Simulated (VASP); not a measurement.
# Au18NO in VASP: single point with PBE

Aim: the single point of Au18NO with PBE.

All numbers are computed with VASP 6.6.1; they aren't measurements. Logs are shortened: lines on timing, memory, paths and dates and some standing lists are left out, and cuts for length are marked.

## (1) The cell of the first run

The cell holds a slab with vacuum, 20 atoms: a = 12.240 Å, b = 5.770 Å, c = 15.885 Å, α = 90.00°, β = 90.00°, γ = 90.00°.

## (2) Single point, PBE

Contents of INCAR:

```
SYSTEM = Au18NO
PREC = Accurate ; ENCUT = 520
EDIFF = 1E-6 ; ISMEAR = -1
SIGMA = 0.15 ; LREAL = Auto
LASPH = .TRUE. ; NELM = 60
ALGO = Normal ; ISIF = 2
LWAVE = .FALSE. ; LCHARG = .FALSE.
GGA = PE ; NBANDS = 120
```

Contents of KPOINTS:

```
Automatic mesh
0
G
  1 3 1
  0 0 0
```

Contents of POSCAR:

```
Au18NO
1.0
   12.2400000000      0.0000000000      0.0000000000
    0.0000000000      5.7699910000      0.0000000000
    0.0000000000      0.0000000000     15.8849960000
Au N O
18 1 1
Direct
    0.0000000000      0.0000000000      0.0629524867
    0.3333333333      0.0000000000      0.0629524867
    0.6666666667      0.0000000000      0.0629524867
    0.0000000000      0.5000007799      0.0629524867
    0.3333333333      0.5000007799      0.0629524867
    0.6666666667      0.5000007799      0.0629524867
    0.1654656863      0.2457196207      0.1558640619
    0.5000163399      0.2688739029      0.1401007592
    0.8343872549      0.2454769860      0.1559584906
    0.1649591503      0.7547152153      0.1557444522
    0.4999918301      0.7321675198      0.1414794187
    0.8348774510      0.7549405190      0.1558388809
   -0.0000081699      0.0002253036      0.2500409821
    0.3165849673     -0.0035528652      0.2456846700
    0.6825571895     -0.0033795547      0.2460372039
   -0.0000326797      0.4998794626      0.2500095058
    0.3318545752      0.5012832776      0.2483853317
    0.6681372549      0.5012486155      0.2484734651
    0.5036928105      0.0190468235      0.3770916908
    0.5046160131      0.0618545159      0.4480328481
```

Potentials or basis: VASP PAW PBE potentials, release 64 (Au, N, O).

Command:

```sh
> cat potpaw_PBE.64/Au/POTCAR potpaw_PBE.64/N/POTCAR potpaw_PBE.64/O/POTCAR > POTCAR
> mpirun -np 1 vasp_std > vasp.out
```

OUTCAR:

```text
SYSTEM = Au18NO
   PREC = Accurate
   ENCUT = 520
   EDIFF = 1E-6
   ISMEAR = -1
   LREAL = Auto
   LASPH = .TRUE.
   NELM = 60
   ISIF = 2
   GGA = PE

 ion  position               nearest neighbor table
   1  0.000  0.000  0.063-  10 2.87  12 2.87   7 2.88   9 2.88   4 2.88   4 2.89  13 2.97
   2  0.333  0.000  0.063-   8 2.84  11 2.85   5 2.88   5 2.89   7 2.90  10 2.90  14 2.91
   3  0.667  0.000  0.063-   8 2.84  11 2.85   6 2.88   6 2.89   9 2.90  12 2.90  15 2.91
   4  0.000  0.500  0.063-   1 2.88   1 2.89  10 2.90  12 2.90   7 2.90   9 2.91  16 2.97
   5  0.333  0.500  0.063-   8 2.73  11 2.74   2 2.88   2 2.89   7 2.92  10 2.93  17 2.95
   6  0.667  0.500  0.063-   8 2.73  11 2.74   3 2.88   3 2.89   9 2.92  12 2.93  18 2.95
   7  0.165  0.246  0.156-  14 2.74  10 2.83   1 2.88  13 2.89   2 2.90   4 2.90  17 2.91  16 2.91
                             5 2.92  10 2.94
   8  0.500  0.269  0.140-  11 2.67   6 2.73   5 2.73   3 2.84   2 2.84  17 3.00  18 3.00  11 3.10
                            15 3.21  14 3.21
   9  0.834  0.245  0.156-  15 2.75  12 2.83   1 2.88  13 2.89   3 2.90   4 2.91  18 2.91  16 2.91
                             6 2.92  12 2.94
  10  0.165  0.755  0.156-  14 2.73   7 2.83   1 2.87  13 2.89   4 2.90   2 2.90  17 2.91  16 2.91
                             5 2.93   7 2.94
  11  0.500  0.732  0.141-   8 2.67   5 2.74   6 2.74   2 2.85   3 2.85  17 2.98  18 2.98   8 3.10
                            15 3.17  14 3.18
  12  0.835  0.755  0.156-  15 2.73   9 2.83   1 2.87  13 2.89   3 2.90   4 2.90  18 2.91  16 2.91
                             6 2.93   9 2.94
  13  1.000  0.000  0.250-  16 2.88  12 2.89  10 2.89  16 2.89   9 2.89   7 2.89   1 2.97
  14  0.317  0.996  0.246-  10 2.73   7 2.74  17 2.86   2 2.91  17 2.92  11 3.18   8 3.21
  15  0.683  0.997  0.246-  12 2.73   9 2.75  18 2.86   3 2.91  18 2.92  11 3.17   8 3.21
  16  1.000  0.500  0.250-  13 2.88  13 2.89  10 2.91  12 2.91   7 2.91   9 2.91   4 2.97
  17  0.332  0.501  0.248-  14 2.86  10 2.91   7 2.91  14 2.92   5 2.95  11 2.98   8 3.00
  18  0.668  0.501  0.248-  15 2.86  12 2.91   9 2.91  15 2.92   6 2.95  11 2.98   8 3.00
  19  0.504  0.019  0.377-  20 1.15
  20  0.505  0.062  0.448-  19 1.15

  LATTYP: Found a simple orthorhombic cell.
 ALAT       =     5.7699910000
 B/A-ratio  =     2.1213204665
 C/A-ratio  =     2.7530365299

  Lattice vectors:

 A1 = (   0.0000000000,  -5.7699910000,   0.0000000000)
 A2 = (  12.2400000000,   0.0000000000,   0.0000000000)
 A3 = (   0.0000000000,   0.0000000000,  15.8849960000)

Analysis of symmetry for initial positions (statically):
=====================================================================
 Subroutine PRICEL returns:
 Original cell was already a primitive cell.

 Routine SETGRP: Setting up the symmetry group for a
 simple orthorhombic supercell.

 Subroutine GETGRP returns: Found  1 space group operations
 (whereof  1 operations were pure point group operations)
 out of a pool of  8 trial point group operations.

The static configuration has the point symmetry C_1 .

Analysis of symmetry for dynamics (positions and initial velocities):
=====================================================================
 Subroutine PRICEL returns:
 Original cell was already a primitive cell.

 Routine SETGRP: Setting up the symmetry group for a
 simple orthorhombic supercell.

 Subroutine GETGRP returns: Found  1 space group operations
 (whereof  1 operations were pure point group operations)
 out of a pool of  8 trial point group operations.

The dynamic configuration has the point symmetry C_1 .

 Subroutine INISYM returns: Found  1 space group operations
 (whereof  1 operations are pure point group operations),
 and found     1 'primitive' translations

----------------------------------------------------------------------------------------

                                     Primitive cell

  volume of cell :    1121.8729

  direct lattice vectors                    reciprocal lattice vectors
    12.240000000  0.000000000  0.000000000     0.081699346  0.000000000  0.000000000
     0.000000000  5.769991000  0.000000000     0.000000000  0.173310496  0.000000000
     0.000000000  0.000000000 15.884996000     0.000000000  0.000000000  0.062952487

  length of vectors
    12.240000000  5.769991000 15.884996000     0.081699346  0.173310496  0.062952487

  position of ions in fractional coordinates (direct lattice)
     0.000000000  0.000000000  0.062952487
     0.333333333  0.000000000  0.062952487
     0.666666667  0.000000000  0.062952487
     0.000000000  0.500000780  0.062952487
     0.333333333  0.500000780  0.062952487
     0.666666667  0.500000780  0.062952487
[... 12 lines left out ...]
     0.503692810  0.019046823  0.377091691
     0.504616013  0.061854516  0.448032848

  ion indices of the primitive-cell ions
   primitive index   ion index
                 1           1
                 2           2
                 3           3
                 4           4
                 5           5
                 6           6
[... 12 lines left out ...]
                19          19
                20          20

----------------------------------------------------------------------------------------

 KPOINTS: Automatic mesh

Automatic generation of k-mesh.
 Grid dimensions read from file:
 generate k-points for:    1    3    1

 Generating k-lattice:

  Cartesian coordinates                     Fractional coordinates (reciprocal lattice)
     0.081699346  0.000000000  0.000000000     1.000000000  0.000000000  0.000000000
     0.000000000  0.057770165  0.000000000     0.000000000  0.333333333  0.000000000
     0.000000000  0.000000000  0.062952487     0.000000000  0.000000000  1.000000000

  Length of vectors
     0.081699346  0.057770165  0.062952487

  Shift w.r.t. Gamma in fractional coordinates (k-lattice)
     0.000000000  0.000000000  0.000000000

 Subroutine IBZKPT returns following result:
 ===========================================

 Found      2 irreducible k-points:

 Following reciprocal coordinates:
            Coordinates               Weight
  0.000000  0.000000  0.000000      1.000000
  0.000000  0.333333  0.000000      2.000000
   k-points           NKPTS =      2   k-points in BZ     NKDIM =      2   number of bands    NBANDS=    120
   number of dos      NEDOS =    301   number of ions     NIONS =     20
   total plane-waves  NPLWV = 552960
   dimension x,y,z NGX =    96 NGY =   48 NGZ =  120
   dimension x,y,z NGXF=   192 NGYF=   96 NGZF=  240
   ions per type =              18   1   1
   NGX,Y,Z   is equivalent  to a cutoff of  13.04, 13.83, 12.56 a.u.
   NGXF,Y,Z  is equivalent  to a cutoff of  26.08, 27.66, 25.12 a.u.
 SYSTEM =  Au18NO
   PREC   = accura    normal or accurate (medium, high low for compatibility)
   ISTART =      0    job   : 0-new  1-cont  2-samecut
   ICHARG =      2    charge: 1-file 2-atom 10-const
   ISPIN  =      1    spin polarized calculation?
   LNONCOLLINEAR =      F non collinear calculations
   LSORBIT =      F    spin-orbit coupling
   LASPH  =      T    aspherical Exc in radial PAW
   ENCUT  =  520.0 eV  38.22 Ry    6.18 a.u.  22.76 10.73 29.54*2*pi/ulx,y,z
   NELM   =     60;   NELMIN=  2; NELMDL= -5     # of ELM steps
   EDIFF  = 0.1E-05   stopping-criterion for ELM
   LREAL  =      T    real-space projection
   EDIFFG = 0.1E-04   stopping-criterion for IOM
   NSW    =      0    number of steps for IOM
   IBRION =     -1    ionic relax: 0-MD 1-quasi-New 2-CG
   NFREE  =      0    steps in history (QN), initial steepest desc. (CG)
   ISIF   =      2    stress and relaxation
   ISYM   =      2    0-nonsym 1-usesym 2-fastsym
   POTIM  = 0.5000    time-step for ionic-motion
   TEBEG  =    0.0;   TEEND  =   0.0 temperature during run
   PSTRESS=    0.0 pullay stress
   NELECT =     209.0000    total number of electrons
   NUPDOWN=      -1.0000    fix difference up-down
   EMIN   =  10.00;   EMAX   =-10.00  energy-range for DOS
   EFERMI =   0.00;   METHOD = LEGACY
   ISMEAR =    -1;   SIGMA  =   0.15  broadening in eV -4-tet -1-fermi 0-gaus
   EFERMI_NEDOS =   21; number of points for ismear=-14 and -15
   IALGO  =     38    algorithm
   IMIX   =      4    mixing-type and parameters
     AMIX     =   0.40;   BMIX     =  1.00
     AMIX_MAG =   1.60;   BMIX_MAG =  1.00
  volume/ion in A,a.u.               =      56.09       378.54
  Fermi-wavevector in a.u.,A,eV,Ry     =   0.934994  1.766883 11.894412  0.874215
  Thomas-Fermi vector in A             =   2.061856
   LORBIT       =      0    0 simple, 1 ext, 2 COOP (PROOUT), +10 PAW based schemes
   GGA     = PE    functional components
   LHFCALC =     F    Hartree Fock is set to
   AEXX    =    0.0000 exact exchange contribution
   IVDW    =     0    specifies the selected vdW correction
   LEPSILON=     F    determine dielectric tensor
   LRPA    =     F    only Hartree local field effects (RPA)
 non-spin polarized calculation
  energy-cutoff  :      520.00
  volume of cell :     1121.87
 maximum number of plane-waves:     30223
 NGX is ok and might be reduce to    90
   NGX = 45   NGY = 21   NGZ = 59

 number of electron     209.0000023 magnetization

 Free energy of the ion-electron system (eV)
  ---------------------------------------------------
  ext. energy  EPLUGINS =         0.00000000
  ---------------------------------------------------
  free energy    TOTEN  =       -62.27762348 eV

  energy without entropy =      -61.66850415  energy(sigma->0) =      -61.97306382

 E-fermi :  -1.0263     XC(G=0):  -4.8966

 val. band max:       -1.1679622676   @ k =   0.0000   0.3333   0.0000
 cond. band min:      -0.9258354812   @ k =   0.0000   0.3333   0.0000
 fundamental gap:      0.2421267864
 Fermi energy:        -1.0262977649

 k-point     1 :       0.0000    0.0000    0.0000
  band No.  band energies     occupation
      1     -28.2858      2.00000
      2     -13.3563      2.00000
      3      -9.4001      2.00000
      4      -9.3392      2.00000
      5      -8.8430      2.00000
      6      -8.4107      2.00000
[... 108 lines left out ...]
    115       1.2405      0.00000
    116       1.6754      0.00000

 k-point     2 :       0.0000    0.3333    0.0000
  band No.  band energies     occupation
      1     -28.2858      2.00000
      2     -13.3559      2.00000
      3      -9.4052      2.00000
      4      -9.3375      2.00000
      5      -8.4939      2.00000
      6      -8.1512      2.00000
[... 108 lines left out ...]
    115       2.1290      0.00000
    116       2.1402      0.00000
 [bands above 116 left out]

------------------------ aborting loop because EDIFF is reached ----------------------------------------

  FORCE on cell =-STRESS in cart. coord.  units (eV):
  Direction    XX          YY          ZZ          XY          YZ          ZX
  --------------------------------------------------------------------------------------
  -------------------------------------------------------------------------------------
  Total       -3.8742373    -21.9223693      1.4356099      0.0169694      0.1008835      0.1152954
  in kB       -5.5329040    -31.3079340      2.0502336      0.0242345      0.1440744      0.1646565
  external PRESSURE =     -11.5968681 kB  Pullay stress =       0.0000000 kB

 VOLUME and BASIS-vectors are now :
 -----------------------------------------------------------------------------
  energy-cutoff  :      520.00
  volume of cell :     1121.87
      direct lattice vectors                 reciprocal lattice vectors
    12.240000000  0.000000000  0.000000000     0.081699346  0.000000000  0.000000000
     0.000000000  5.769991000  0.000000000     0.000000000  0.173310496  0.000000000
     0.000000000  0.000000000 15.884996000     0.000000000  0.000000000  0.062952487

 POSITION                                       TOTAL-FORCE (eV/Angst)
 -----------------------------------------------------------------------------------
      0.00000      0.00000      1.00000        -0.004712      0.014790     -0.075332
      4.08000      0.00000      1.00000        -0.028454     -0.006787     -0.093839
      8.16000      0.00000      1.00000         0.031881     -0.007925     -0.081581
      0.00000      2.88500      1.00000        -0.005177     -0.008491      0.062815
      4.08000      2.88500      1.00000        -0.701780      0.024209     -0.367725
      8.16000      2.88500      1.00000         0.705648      0.025317     -0.365196
[... 12 lines left out ...]
      6.16520      0.10990      5.99010        -0.023528     -0.188531     -1.017214
      6.17650      0.35690      7.11700         0.036053      0.150798      0.603512
 -----------------------------------------------------------------------------------
    total drift:                                0.001021      0.007772      0.015750

  FREE ENERGIE OF THE ION-ELECTRON SYSTEM (eV)
  ---------------------------------------------------
  free  energy   TOTEN  =       -62.2776234848 eV

  energy  without entropy=      -61.6685041509  energy(sigma->0) =      -61.97306382
```

It took 28 min on 1 thread of Intel Xeon Platinum 8259CL at 2.50GHz (Skylake/Cascade Lake), shared host; peak memory 1.1 GiB.

What came out:

```
Free energy            : -62.2776 eV
Largest force          : 1.412 eV/Å
Band gap on the k mesh : zero (an odd number of electrons rules out a gap without spin polarisation)
```

Forces on the atoms (eV/Å):
```
Au  -0.005  0.015 -0.075
Au  -0.028 -0.007 -0.094
Au   0.032 -0.008 -0.082
Au  -0.005 -0.008  0.063
Au  -0.702  0.024 -0.368
Au   0.706  0.025 -0.365
Au  -0.245  0.435 -0.180
Au  -0.005 -1.292  0.569
Au   0.235  0.432 -0.171
Au  -0.271 -0.462 -0.219
Au  -0.002  1.264  0.515
Au   0.255 -0.455 -0.205
Au  -0.001  0.010  0.089
Au   0.875  0.116  0.586
Au  -0.845  0.116  0.582
Au  -0.005 -0.007 -0.050
Au   0.090 -0.081 -0.091
Au  -0.091 -0.078 -0.091
N   -0.024 -0.189 -1.017
O    0.036  0.151  0.604
```

Caveat: the k points lie up to 0.51 Å⁻¹ apart, too coarse for converged energies and pressures of a metal; the standard files for N, O and F lose accuracy on very short bonds; spin-orbit coupling is left out, which moves the levels of the heavy elements; an odd number of electrons without spin polarisation forces a metal; a magnetic or distorted state may lie lower.
